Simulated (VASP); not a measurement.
```xyz
4
Lattice="2.0700 -3.5853 0.0000 2.0700 3.5853 0.0000 0.0000 0.0000 6.7200" Properties=species:S:1:pos:R:3 pbc="T T T"
Cd     2.0700    -1.1951     3.3600
Cd     2.0700     1.1951     0.0000
S      2.0700    -1.1951     5.8934
S      2.0700     1.1951     2.5334
```

The base run (VASP): PBE GGA, plane waves, VASP's PBE PAW potentials (set 64). Run with 400 eV cut-off, 7×7×4 Γ-centred mesh, Gaussian smearing of 0.050 eV, potentials Cd S.

The base run took about 20 core-seconds. The timings are rough (shared machines, no repeats); factors under 2 mean little.

Pressures at a finite cut-off, here 400 eV, hold a Pulay part. The rows that change only ENCUT show how far the pressure moves with the cut-off.

```json
[
 {"setting": "base run", "cost over the base run": "reference", "electronic steps": "14", "bands": "22", "pressure (GPa)": "2.48"},
 {"setting": "ENCUT = 520", "cost over the base run": "within a factor of 2", "electronic steps": "14", "bands": "22", "pressure (GPa)": "2.89"},
 {"setting": "ENCUT = 800", "cost over the base run": "about 3 times", "electronic steps": "14", "bands": "22", "pressure (GPa)": "2.90"},
 {"setting": "ENCUT = 800, POTCAR Cd S_h (PBE.64 set)", "cost over the base run": "about 3 times", "electronic steps": "15", "bands": "22", "pressure (GPa)": "2.93"},
 {"setting": "ENCUT = 800, POTCAR Cd_sv_GW S (PBE.64 set)", "cost over the base run": "[?]", "electronic steps": "15", "bands": "[?]", "pressure (GPa)": "[?]"}
]
```

### Question
What belongs in the gaps?

### Answer

- ENCUT = 800, POTCAR Cd_sv_GW S (PBE.64 set), cost over the base run: about 5 times
- ENCUT = 800, POTCAR Cd_sv_GW S (PBE.64 set), bands: 31
- ENCUT = 800, POTCAR Cd_sv_GW S (PBE.64 set), pressure (GPa): 2.41

Left out are runs that failed, have no time on record or changed the cell.

The compound is CdS in the wurtzite structure. The cell was not relaxed at this level.
